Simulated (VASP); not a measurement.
Given:

```
AlTi
1.0
    2.83000     0.00000     0.00000
    0.00000     2.83000     0.00000
    0.00000     0.00000     4.07000
Ti Al
1 1
Direct
  0.00000   0.00000   0.00000
  0.50000   0.50000   0.50000
```

These are PBE GGA with D4 dispersion, VASP's PBE PAW potentials (set 64) (plane waves; VASP) values and carry that method's errors. Numerical set-up: 520 eV cut-off, 12×12×8 Γ-centred mesh, first-order Methfessel-Paxton smearing of 0.10 eV, potentials Ti_sv Al.

Energy and stress use the plane-wave basis of the starting cell.

The ions, cell shape and volume are relaxed. Predict the relaxed structure.

```
AlTi
1.0
    2.80551     0.00000     0.00000
    0.00000     2.80551     0.00000
    0.00000     0.00000     4.02591
Ti Al
1 1
Cartesian
  0.00000   0.00000   0.00000
  1.40275   1.40275   2.01296
```
Space group P4/mmm (123), at a tolerance of 0.03 Å.

How do energy and volume change from the first to the last step?

The energy (σ→0) changes by -4.9 meV/atom and the volume by -2.8 %, in 6 ionic steps.

```
step  E(σ→0) (eV)  max force (eV/Å)  pressure (GPa)  volume (Å³)
----  -----------  ----------------  --------------  -----------
1        -12.9579             0.000           -3.27        32.60
2        -12.9630             0.000            2.42        31.05
3        -12.9676             0.000            0.06        31.67
4        -12.9676             0.000           -0.01        31.69
5        -12.9676             0.000           -0.07        31.69
6        -12.9676             0.000           -0.08        31.69
```

The compound is TiAl in the L1_0 structure. This run relaxes it. Symmetry was kept, so distortions that lower it aren't found. The electron count is odd and the run is not spin-polarised, which forces a metal.
